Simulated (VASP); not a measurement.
All values below come from LDA (Ceperley-Alder, Perdew-Zunger), VASP's LDA PAW potentials (set 64) (plane waves; VASP 6.6.1).

Input for VASP

INCAR:
```
SYSTEM=FeS
PREC=Accurate; ENCUT=400; LREAL=F
LASPH=T
EDIFF=1E-6; NELM=100; ALGO=Normal
LMAXMIX=4
ISMEAR=1; SIGMA=0.1
IBRION=2; NSW=60; ISIF=3
EDIFFG=-0.02
LWAVE=F; LCHARG=F
```

### POSCAR
```
FeS
1.0
  3.5211934934   0.0000000000   0.0000000000
  0.0000000000   3.5211934934   0.0000000000
  0.0000000000   0.0000000000   4.8868787648
Fe S
2 2
direct
  0.5000000000   0.5000000000   0.0000000000
  0.0000000000   0.0000000000   0.0000000000
  0.5000000000   0.0000000000   0.2446212659
  0.0000000000   0.5000000000   0.7553787341
```

**KPOINTS**
```
kpoints
0
gamma
8 8 6
0 0 0
```

POTCAR, in this order: Fe S (LDA.64 set). Program: vasp_std.

The run wrote:

File OSZICAR:
```
...
   1 F= -.30636070E+02 E0= -.30635977E+02  d E =-.306361E+02
       N       E                     dE             d eps       ncg     rms          rms(c)
DAV:   1    -0.306418064178E+02   -0.57363E-02   -0.13709E-01  2544   0.577E+00    0.678E-01
DAV:   2    -0.306425913425E+02   -0.78492E-03   -0.83642E-02  3182   0.515E+00    0.621E-01
DAV:   3    -0.306364893537E+02    0.61020E-02   -0.31088E-02  3122   0.328E+00    0.176E-01
DAV:   4    -0.306362688615E+02    0.22049E-03   -0.24047E-03  2434   0.380E-01    0.888E-02
DAV:   5    -0.306362043448E+02    0.64517E-04   -0.17130E-04  3286   0.216E-01    0.384E-02
DAV:   6    -0.306361951086E+02    0.92362E-05   -0.34209E-05  2958   0.524E-02    0.164E-02
DAV:   7    -0.306361943502E+02    0.75835E-06   -0.35282E-06  1786   0.208E-02
   2 F= -.30636194E+02 E0= -.30636049E+02  d E =-.124059E-03
       N       E                     dE             d eps       ncg     rms          rms(c)
DAV:   1    -0.306373463232E+02   -0.11512E-02   -0.25141E-02  2544   0.247E+00    0.291E-01
DAV:   2    -0.306375147594E+02   -0.16844E-03   -0.15601E-02  3180   0.224E+00    0.270E-01
DAV:   3    -0.306363683429E+02    0.11464E-02   -0.57892E-03  3128   0.140E+00    0.739E-02
DAV:   4    -0.306363278240E+02    0.40519E-04   -0.42256E-04  2356   0.158E-01    0.370E-02
DAV:   5    -0.306363160753E+02    0.11749E-04   -0.32621E-05  3270   0.939E-02    0.156E-02
DAV:   6    -0.306363143386E+02    0.17367E-05   -0.59020E-06  2242   0.221E-02    0.632E-03
DAV:   7    -0.306363142457E+02    0.92967E-07   -0.63627E-07  1080   0.102E-02
   3 F= -.30636314E+02 E0= -.30636190E+02  d E =-.243954E-03
       N       E                     dE             d eps       ncg     rms          rms(c)
DAV:   1    -0.306369808088E+02   -0.66647E-03   -0.39488E-02  2936   0.183E+00    0.209E-01
DAV:   2    -0.306373297336E+02   -0.34892E-03   -0.10950E-02  3210   0.175E+00    0.243E-01
DAV:   3    -0.306366502802E+02    0.67945E-03   -0.32283E-03  3170   0.106E+00    0.432E-02
DAV:   4    -0.306366363036E+02    0.13977E-04   -0.21347E-04  2468   0.120E-01    0.257E-02
DAV:   5    -0.306366344945E+02    0.18091E-05   -0.84725E-06  2716   0.425E-02    0.143E-02
DAV:   6    -0.306366339082E+02    0.58632E-06   -0.49112E-06  1706   0.341E-02
   4 F= -.30636634E+02 E0= -.30636452E+02  d E =-.319663E-03
       N       E                     dE             d eps       ncg     rms          rms(c)
DAV:   1    -0.306368177306E+02   -0.18324E-03   -0.15702E-02  2928   0.115E+00    0.134E-01
DAV:   2    -0.306369587346E+02   -0.14100E-03   -0.43645E-03  3214   0.111E+00    0.152E-01
DAV:   3    -0.306366875187E+02    0.27122E-03   -0.13000E-03  3170   0.671E-01    0.269E-02
DAV:   4    -0.306366818707E+02    0.56480E-05   -0.84973E-05  2494   0.769E-02    0.161E-02
DAV:   5    -0.306366810620E+02    0.80869E-06   -0.30148E-06  1910   0.269E-02
   5 F= -.30636681E+02 E0= -.30636467E+02  d E =-.366816E-03
       N       E                     dE             d eps       ncg     rms          rms(c)
DAV:   1    -0.306366852948E+02   -0.34242E-05   -0.61038E-04  2768   0.213E-01    0.248E-02
DAV:   2    -0.306366909161E+02   -0.56212E-05   -0.16309E-04  3214   0.209E-01    0.306E-02
DAV:   3    -0.306366813458E+02    0.95703E-05   -0.45375E-05  3162   0.126E-01    0.645E-03
DAV:   4    -0.306366810667E+02    0.27916E-06   -0.23929E-06  1476   0.146E-02
   6 F= -.30636681E+02 E0= -.30636473E+02  d E =-.366821E-03
       N       E                     dE             d eps       ncg     rms          rms(c)
DAV:   1    -0.306380246678E+02   -0.13433E-02   -0.32032E-02  2954   0.234E+00    0.291E-01
DAV:   2    -0.306386820167E+02   -0.65735E-03   -0.23447E-02  3210   0.273E+00    0.376E-01
DAV:   3    -0.306368465938E+02    0.18354E-02   -0.84236E-03  3126   0.172E+00    0.507E-02
DAV:   4    -0.306368133460E+02    0.33248E-04   -0.57466E-04  2182   0.147E-01    0.328E-02
DAV:   5    -0.306368066442E+02    0.67018E-05   -0.28684E-05  3230   0.788E-02    0.185E-02
DAV:   6    -0.306368057449E+02    0.89924E-06   -0.41841E-06  2126   0.185E-02
   7 F= -.30636806E+02 E0= -.30636597E+02  d E =-.124678E-03
       N       E                     dE             d eps       ncg     rms          rms(c)
DAV:   1    -0.306478421054E+02   -0.11035E-01   -0.28832E-01  2962   0.704E+00    0.872E-01
DAV:   2    -0.306536285149E+02   -0.57864E-02   -0.21018E-01  3202   0.816E+00    0.112E+00
DAV:   3    -0.306371988426E+02    0.16430E-01   -0.75738E-02  3118   0.518E+00    0.154E-01
DAV:   4    -0.306369151949E+02    0.28365E-03   -0.53466E-03  2182   0.449E-01    0.101E-01
DAV:   5    -0.306368542861E+02    0.60909E-04   -0.26070E-04  3214   0.236E-01    0.580E-02
DAV:   6    -0.306368454420E+02    0.88440E-05   -0.39379E-05  2302   0.540E-02    0.226E-02
DAV:   7    -0.306368423024E+02    0.31397E-05   -0.94281E-06  2590   0.348E-02    0.466E-03
DAV:   8    -0.306368421355E+02    0.16684E-06   -0.17432E-06  1230   0.234E-02
   8 F= -.30636842E+02 E0= -.30636640E+02  d E =-.161069E-03
       N       E                     dE             d eps       ncg     rms          rms(c)
DAV:   1    -0.306377564316E+02   -0.91413E-03   -0.22997E-02  2954   0.200E+00    0.245E-01
DAV:   2    -0.306382241560E+02   -0.46772E-03   -0.16793E-02  3210   0.232E+00    0.319E-01
DAV:   3    -0.306369143781E+02    0.13098E-02   -0.59908E-03  3126   0.144E+00    0.426E-02
DAV:   4    -0.306368891201E+02    0.25258E-04   -0.39966E-04  2174   0.121E-01    0.276E-02
DAV:   5    -0.306368842976E+02    0.48225E-05   -0.20097E-05  3240   0.666E-02    0.156E-02
DAV:   6    -0.306368836625E+02    0.63507E-06   -0.31207E-06  2050   0.159E-02
   9 F= -.30636884E+02 E0= -.30636681E+02  d E =-.202596E-03
       N       E                     dE             d eps       ncg     rms          rms(c)
DAV:   1    -0.306382932571E+02   -0.14090E-02   -0.37122E-02  2954   0.253E+00    0.314E-01
DAV:   2    -0.306390542224E+02   -0.76097E-03   -0.27308E-02  3210   0.296E+00    0.405E-01
DAV:   3    -0.306369269553E+02    0.21273E-02   -0.97756E-03  3126   0.183E+00    0.547E-02
DAV:   4    -0.306368862122E+02    0.40743E-04   -0.64731E-04  2174   0.154E-01    0.348E-02
DAV:   5    -0.306368782303E+02    0.79818E-05   -0.33371E-05  3238   0.865E-02    0.194E-02
DAV:   6    -0.306368772643E+02    0.96605E-06   -0.50578E-06  2160   0.205E-02
  10 F= -.30636877E+02 E0= -.30636673E+02  d E =-.196198E-03
       N       E                     dE             d eps       ncg     rms          rms(c)
DAV:   1    -0.306370433309E+02   -0.16510E-03   -0.51124E-03  2598   0.616E-01    0.840E-02
DAV:   2    -0.306370828837E+02   -0.39553E-04   -0.18126E-03  3214   0.759E-01    0.111E-01
DAV:   3    -0.306369490150E+02    0.13387E-03   -0.65903E-04  3144   0.484E-01    0.170E-02
DAV:   4    -0.306369423418E+02    0.66733E-05   -0.46114E-05  2756   0.524E-02    0.136E-02
DAV:   5    -0.306369423741E+02   -0.32328E-07   -0.32366E-06  1666   0.206E-02
  11 F= -.30636942E+02 E0= -.30636741E+02  d E =-.651098E-04
       N       E                     dE             d eps       ncg     rms          rms(c)
DAV:   1    -0.306379420993E+02   -0.99976E-03   -0.45347E-02  2580   0.183E+00    0.250E-01
DAV:   2    -0.306382818662E+02   -0.33977E-03   -0.15907E-02  3212   0.224E+00    0.328E-01
DAV:   3    -0.306371094280E+02    0.11724E-02   -0.58051E-03  3142   0.144E+00    0.519E-02
DAV:   4    -0.306370489392E+02    0.60489E-04   -0.41800E-04  2762   0.157E-01    0.395E-02
DAV:   5    -0.306370494470E+02   -0.50779E-06   -0.32495E-05  3092   0.619E-02    0.152E-02
DAV:   6    -0.306370483110E+02    0.11360E-05   -0.34672E-06  1934   0.316E-02    0.721E-03
DAV:   7    -0.306370480937E+02    0.21730E-06   -0.11457E-06  1080   0.101E-02
  12 F= -.30637048E+02 E0= -.30636861E+02  d E =-.170829E-03
```

File OUTCAR:
```
------------------------ aborting loop because EDIFF is reached ----------------------------------------
  FORCE on cell =-STRESS in cart. coord.  units (eV):
  Direction    XX          YY          ZZ          XY          YZ          ZX
  --------------------------------------------------------------------------------------
  Total       -0.0029114     -0.0029114     -0.0532071      0.0000000      0.0000000      0.0000000
  in kB       -0.0777518     -0.0777518     -1.4209647      0.0000000      0.0000000      0.0000000
  external PRESSURE =      -0.5254894 kB  Pullay stress =       0.0000000 kB
  volume of cell :       59.99
      direct lattice vectors                 reciprocal lattice vectors
     3.515680506  0.000000000  0.000000000     0.284439954  0.000000000 -0.000000000
     0.000000000  3.515680506  0.000000000     0.000000000  0.284439954 -0.000000000
     0.000000000  0.000000000  4.853757571    -0.000000000 -0.000000000  0.206025947
  FREE ENERGIE OF THE ION-ELECTRON SYSTEM (eV)
  ---------------------------------------------------
  free  energy   TOTEN  =       -30.6370480937 eV

  energy  without entropy=      -30.6364855202  energy(sigma->0) =      -30.63686057

 reached required accuracy - stopping structural energy minimisation
```
(Selected blocks of OUTCAR.)

**CONTCAR**
```
FeS
   1.00000000000000
     3.5156805060330458    0.0000000000000000    0.0000000000000000
     0.0000000000000000    3.5156805060330458    0.0000000000000000
     0.0000000000000000    0.0000000000000000    4.8537575707076464
  Fe              S
     2     2
Direct
     0.5000000000000000    0.5000000000000000    0.0000000000000000
     0.0000000000000000    0.0000000000000000    0.0000000000000000
     0.5000000000000000    0.0000000000000000    0.2471572063718354
     0.0000000000000000    0.5000000000000000    0.7528427936281649
```

The structure comes from a computed database's FeS entry (P4/nmm); how it stands against other phases isn't given here. This run relaxes it. Symmetry was kept, so distortions that lower it aren't found. The start is the result of an earlier pass. The run is not spin-polarised, so no magnetic state was tried.
